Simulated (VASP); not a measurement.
The cell holds one V (bcc) (100) slab, with vacuum along c, ions free to move until forces fall under 0.03 eV/Å, no reconstruction beyond this cell, dipole correction on.

Given:

```yaml
crystal:
  lattice:
    - [2.99443, 0.00000, 0.00000]
    - [0.00000, 2.99443, 0.00000]
    - [0.00000, 0.00000, 23.80720]
  atoms:
    - { symbol: V, position: [0.50000, 0.00000, 0.34956] }
    - { symbol: V, position: [0.00000, 0.50000, 0.40476] }
    - { symbol: V, position: [0.50000, 0.00000, 0.46744] }
    - { symbol: V, position: [0.00000, 0.50000, 0.53256] }
    - { symbol: V, position: [0.50000, 0.00000, 0.59524] }
    - { symbol: V, position: [0.00000, 0.50000, 0.65044] }
```

Level of theory: PBE GGA, VASP's PBE PAW potentials (set 64) (plane waves; VASP). Numerical set-up: 400 eV cut-off, 9×9×1 Γ-centred mesh, first-order Methfessel-Paxton smearing of 0.10 eV, potentials V_sv.

Slab and bulk use different k-meshes, so the surface energy is good to a few per cent at best.

### Question
Predict its surface energy, work function, band gap (on the k-mesh).

### Answer

```yaml
surface_energy: 149 meV/Å²
work_function: 3.74 eV
band gap (on the k-mesh): none (metal, semimetal or under 0.01 eV)
```

The cell is a thin slab with vacuum, built from V (bcc): (100) face. The run is not spin-polarised, so no magnetic state was tried.
